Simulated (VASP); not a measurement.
These are PBEsol GGA, VASP's PBE PAW potentials (set 64) (plane waves; VASP 6.6.1) values and carry that method's errors.

A VASP calculation is set up with these files.

### INCAR
```
ENCUT  =  500
GGA  =  PS
NSW  =  40   # most ionic steps
SIGMA  =  0.1
NELM  =  100   # most electronic steps
EDIFFG  =  -0.02   # ionic stop
LMAXMIX  =  4   # l cut-off of mixed one-centre charges
IBRION  =  2   # conjugate gradients
ALGO  =  Normal   # blocked Davidson
ISMEAR  =  1
EDIFF  =  1E-6
LASPH  =  .TRUE.   # aspherical one-centre terms
PSTRESS  =  300   # kbar
PREC  =  Accurate
ISIF  =  3
LREAL  =  .FALSE.   # projection in real space or not
SYSTEM  =  Mg2Sn
LCHARG  =  .FALSE.
LWAVE  =  .FALSE.
```

POSCAR:
```
Mg2Sn
1
    0.0000000000     3.0119584804     3.0119584804
    3.0119584804     0.0000000000     3.0119584804
    3.0119584804     3.0119584804     0.0000000000
Mg Sn
2 1
Direct
  0.2500000000   0.2500000000   0.2500000000
  0.7500000000   0.7500000000   0.7500000000
  0.0000000000   1.0000000000   1.0000000000
```

### KPOINTS
```
K-points
0
gamma
 9 9 9
0 0 0
```

POTCAR, in this order: Mg Sn_d (PBE.64 set). Program: vasp_std.

**Question.** What will the output report for the number of irreducible k-points (NKPTS), largest plane-wave count, number of space-group operations, FFT grid (NGX, NGY, NGZ)?

**Answer.** 
```
Item                                           Value
--------------------------------------  ------------
number of irreducible k-points (NKPTS)            35
largest plane-wave count                        1411
number of space-group operations                  48
FFT grid (NGX, NGY, NGZ)                32 × 32 × 32
```

The compound is Mg2Sn in the antifluorite structure. It was relaxed first under an external pressure of 30 GPa.
